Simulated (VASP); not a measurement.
# AcRuC2 (Amm2) in VASP: notebook, part 3 of 3

VASP 6.6.1. The steps go on from the part before.

**4. Relaxation of shape and atoms at fixed volume, PBEsol**

This run uses another cell than the first one, of 15.82 Å³/atom, 0.857 times its volume.

INCAR

```
SYSTEM = AcRuC2
ALGO = Normal
EDIFF = 1E-6
EDIFFG = -0.01
ENCUT = 600
GGA = PS
IBRION = 2
ISIF = 4
ISMEAR = 0
LASPH = .TRUE.
LCHARG = .FALSE.
LREAL = .FALSE.
LWAVE = .FALSE.
NELM = 100
NSW = 60
PREC = Accurate
SIGMA = 0.05
```

KPOINTS

```
k-points
0
G
  8 8 8
  0 0 0
```

POSCAR

```
AcRuC2
1.0
    4.2486022462      0.0000000000      0.0000000000
    0.0000000000      2.3758299883      3.1350509414
    0.0000000000     -2.3758299883      3.1350509414
Ac Ru C
1 1 2
Direct
    0.0000000000      0.0034695172      0.0034695172
    0.5000000000      0.3854487038      0.3854487038
    0.5000000000      0.5606902292      0.8531915499
    0.5000000000      0.8531915499      0.5606902292
```

Potentials or basis: VASP PAW PBE potentials, release 64 (Ac, Ru_pv, C).

Started as:

```console
$ cat potpaw_PBE.64/Ac/POTCAR potpaw_PBE.64/Ru_pv/POTCAR potpaw_PBE.64/C/POTCAR > POTCAR
$ mpirun -np 1 vasp_std > vasp.out
```

OUTCAR:

```text
SYSTEM = AcRuC2
   EDIFF = 1E-6
   EDIFFG = -0.01
   ENCUT = 600
   GGA = PS
   IBRION = 2
   ISIF = 4
   ISMEAR = 0
   LASPH = .TRUE.
   LREAL = .FALSE.
   NELM = 100
   NSW = 60
   PREC = Accurate

 ion  position               nearest neighbor table
   1  0.000  0.003  0.003-   2 3.20   2 3.20   2 3.27   2 3.27   2 3.27   2 3.27
   2  0.500  0.385  0.385-   3 2.02   4 2.02   3 2.13   4 2.13   1 3.20   1 3.20   1 3.27   1 3.27
                             1 3.27   1 3.27
   3  0.500  0.561  0.853-   4 1.39   2 2.02   2 2.13
   4  0.500  0.853  0.561-   3 1.39   2 2.02   2 2.13

  LATTYP: Found a base centered orthorhombic cell.
 ALAT       =     4.7516599766
 B/A-ratio  =     1.3195603039
 C/A-ratio  =     0.8941301076

  Lattice vectors:

 A1 = (   0.0000000000,   2.3758299883,  -3.1350509414)
 A2 = (   0.0000000000,   2.3758299883,   3.1350509414)
 A3 = (   4.2486022462,   0.0000000000,   0.0000000000)

Analysis of symmetry for initial positions (statically):
=====================================================================
 Subroutine PRICEL returns:
 Original cell was already a primitive cell.

 Routine SETGRP: Setting up the symmetry group for a
 base centered orthorhombic supercell.

 Subroutine GETGRP returns: Found  4 space group operations
 (whereof  4 operations were pure point group operations)
 out of a pool of  8 trial point group operations.

The static configuration has the point symmetry C_2v.

Analysis of symmetry for dynamics (positions and initial velocities):
=====================================================================
 Subroutine PRICEL returns:
 Original cell was already a primitive cell.

 Routine SETGRP: Setting up the symmetry group for a
 base centered orthorhombic supercell.

 Subroutine GETGRP returns: Found  4 space group operations
[... 129 lines left out ...]
  Fermi-wavevector in a.u.,A,eV,Ry     =   1.317652  2.490002 23.622536  1.736207
  Thomas-Fermi vector in A             =   2.447678
   LORBIT       =      0    0 simple, 1 ext, 2 COOP (PROOUT), +10 PAW based schemes
   GGA     = PS    functional components
   LHFCALC =     F    Hartree Fock is set to
   AEXX    =    0.0000 exact exchange contribution
   IVDW    =     0    specifies the selected vdW correction
   LEPSILON=     F    determine dielectric tensor
   LRPA    =     F    only Hartree local field effects (RPA)
 conjugate gradient relaxation of ions
 non-spin polarized calculation
 Gauss-broadening in eV      SIGMA  =   0.05
  energy-cutoff  :      600.00
  volume of cell :       63.29
 maximum number of plane-waves:      2133
 NGX is ok and might be reduce to    36
   NGX = 17   NGY = 15   NGZ = 15

--------------------------------------- Ionic step        1  -------------------------------------------

 number of electron      32.9999998 magnetization

 Free energy of the ion-electron system (eV)
  ---------------------------------------------------
  ext. energy  EPLUGINS =         0.00000000
  ---------------------------------------------------
  free energy    TOTEN  =       -34.30985889 eV

  energy without entropy =      -34.30711379  energy(sigma->0) =      -34.30848634

------------------------ aborting loop because EDIFF is reached ----------------------------------------

  FORCE on cell =-STRESS in cart. coord.  units (eV):
  Direction    XX          YY          ZZ          XY          YZ          ZX
  --------------------------------------------------------------------------------------
  -------------------------------------------------------------------------------------
  Total       -0.1885724      0.0049523      0.0614191      0.0000000      0.0000000      0.0000000
  in kB       -4.7736743      0.1253676      1.5548122      0.0000000      0.0000000      0.0000000
  external PRESSURE =      -1.0311648 kB  Pullay stress =       0.0000000 kB
[... 177 lines left out ...]
--------------------------------------- Ionic step        6  -------------------------------------------

 number of electron      32.9999997 magnetization

 Free energy of the ion-electron system (eV)
  ---------------------------------------------------
  ext. energy  EPLUGINS =         0.00000000
  ---------------------------------------------------
  free energy    TOTEN  =       -34.31036115 eV

  energy without entropy =      -34.30776841  energy(sigma->0) =      -34.30906478

 E-fermi :   8.6119     XC(G=0): -11.6693

 val. band max:        8.6090241734   @ k =   0.1250   0.2500   0.1250
 cond. band min:       8.6190767952   @ k =   0.0000  -0.2500   0.2500
 fundamental gap:      0.0100526218
 Fermi energy:         8.6119378836

 k-point     1 :       0.0000    0.0000    0.0000
  band No.  band energies     occupation
      1     -34.1497      2.00000
      2     -34.0793      2.00000
      3     -33.6860      2.00000
      4     -26.1157      2.00000
      5      -6.6984      2.00000
      6      -6.0176      2.00000
[... 541 lines left out ...]
     19      11.5775      0.00000
     20      12.0006      0.00000

 [... further k-points ...]
[... 5 lines left out ...]
  --------------------------------------------------------------------------------------
  -------------------------------------------------------------------------------------
  Total       -0.1065104     -0.1748544     -0.1334113      0.0000000      0.0000000      0.0000000
  in kB       -2.6962909     -4.4264046     -3.3772800      0.0000000      0.0000000      0.0000000
  external PRESSURE =      -3.4999918 kB  Pullay stress =       0.0000000 kB
[... 19 lines left out ...]
  FREE ENERGIE OF THE ION-ELECTRON SYSTEM (eV)
  ---------------------------------------------------
  free  energy   TOTEN  =       -34.3103611508 eV

  energy  without entropy=      -34.3077684065  energy(sigma->0) =      -34.30906478

 reached required accuracy - stopping structural energy minimisation
```

CONTCAR:

```text
AcRuC2
   1.00000000000000
     4.2375903046876831    0.0000000000000000    0.0000000000000000
     0.0000000000000000    2.3749870182597799    3.1443134240985615
     0.0000000000000000   -2.3749870182597799    3.1443134240985615
  Ac              Ru              C
     1     1     2
Direct
     0.0000000000000000    0.0029457198335497    0.0029457198335497
     0.5000000000000000    0.3860105586349480    0.3860105586349480
     0.5000000000000000    0.5603931215420525    0.8534506000894566
     0.5000000000000000    0.8534506000894566    0.5603931215420525

  0.00000000E+00  0.00000000E+00  0.00000000E+00
  0.00000000E+00  0.00000000E+00  0.00000000E+00
  0.00000000E+00  0.00000000E+00  0.00000000E+00
  0.00000000E+00  0.00000000E+00  0.00000000E+00
```

Run time: 3.1 min. Hardware: 1 thread of Intel Xeon 6975P-C (Granite Rapids), shared host; peak memory 0.36 GiB.

Results:

* Free energy: -34.3104 eV
* Energy gained by relaxing: 0.1 meV/atom
* Ionic steps: 6
* Pressure after relaxing: -0.3 GPa
* Largest force after relaxing: 0.010 eV/Å
* Band gap on the k mesh: none (metal or under the smearing width)

Forces in eV/Å, atoms in the order of the input:
```
Ac   0.000  0.000 -0.010
Ru   0.000  0.000  0.005
C    0.000 -0.009  0.002
C    0.000  0.009  0.002
```

The path:
```
step  energy change (eV)  largest force (eV/Å)  pressure (GPa)  volume (Å³)
   1              0.0000                0.0754           -0.10        63.29
   2              0.0002                0.1898           -0.45        63.29
   3             -0.0002                0.0400           -0.25        63.29
   4             -0.0005                0.0175           -0.30        63.29
   5             -0.0005                0.0101           -0.32        63.29
   6             -0.0005                0.0099           -0.35        63.29
```

Final structure:
```
Ac Ru C
1.0
     4.23759    0.00000    0.00000
     0.00000    2.37499    3.14431
     0.00000   -2.37499    3.14431
Ac Ru C
1 1 2
Direct
  0.00000 0.00295 0.00295
  0.50000 0.38601 0.38601
  0.50000 0.56039 0.85345
  0.50000 0.85345 0.56039
```

Caveat: the PAW data sets were made with another functional, which shifts forces and pressure a little; spin-orbit coupling is left out, which moves the levels of the heavy elements.

**5. Summary**

```tsv
task	cell	k mesh	cutoff (eV)	mesh quality	gap on the mesh (eV)	pressure (GPa)	largest force (eV/Å)
single point	Amm2, 18.45 Å³/atom	4 × 6 × 6	520	coarse	none	-21.4	2.84
single point	Amm2, 15.82 Å³/atom	8 × 8 × 8	520	not flagged	none	-0.1	0.09
relaxation of shape and atoms at fixed volume	relaxed at fixed volume	8 × 8 × 8	600	not flagged	none	-0.3	0.01
```

Alike in all rows: level PBEsol; potentials or basis VASP PAW PBE potentials, release 64 (Ac, Ru_pv, C); no spin polarisation; smearing gaussian 0.05 eV.

Caveats: some runs use coarse meshes; spin-orbit coupling is left out, which moves the levels of the heavy elements; the PAW data sets were made with another functional, which shifts forces and pressure a little (some runs); so large a pressure means that the cell lies far from this level's equilibrium, or that cutoff or potentials fall short (some runs); the potentials were made for another functional, which shifts forces and pressure (some runs).

Absolute energies hang on the potentials; compare differences alone.
